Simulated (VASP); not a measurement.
Consider the following.

```
CELL_PARAMETERS angstrom
      4.19568     0.00000     0.00000
     -2.09784     3.63356     0.00000
      0.00000     0.00000     7.10573
ATOMIC_POSITIONS crystal
  Mg 0.98765 0.99818 0.00294
  I  0.33674 0.66902 0.23157
  I  0.67562 0.33280 0.76548
```

All values below come from PBE GGA, VASP's PBE PAW potentials (set 64) (plane waves; VASP). Run with 300 eV cut-off, 5×5×3 Γ-centred mesh, Gaussian smearing of 0.010 eV, potentials Mg I.

Task: Give the force on each atom (eV/Å).

Result: 
```json
[
 {"atom": "Mg1", "Fx": "0.166", "Fy": "0.019", "Fz": "-0.163"},
 {"atom": "I2", "Fx": "-0.069", "Fy": "-0.029", "Fz": "0.141"},
 {"atom": "I3", "Fx": "-0.097", "Fy": "0.010", "Fz": "0.023"}
]
```

Task: Give the stress tensor in GPa (positive for a compressed cell).

Result: 
```
 0.48   0.04   0.07
 0.04   0.43  -0.09
 0.07  -0.09   0.81
```
The pressure is its mean diagonal, 0.57 GPa.

The structure comes from a computed database's MgI2 entry; how it stands against other phases isn't given here. The cell was not relaxed at this level, atoms are displaced from their ideal sites.
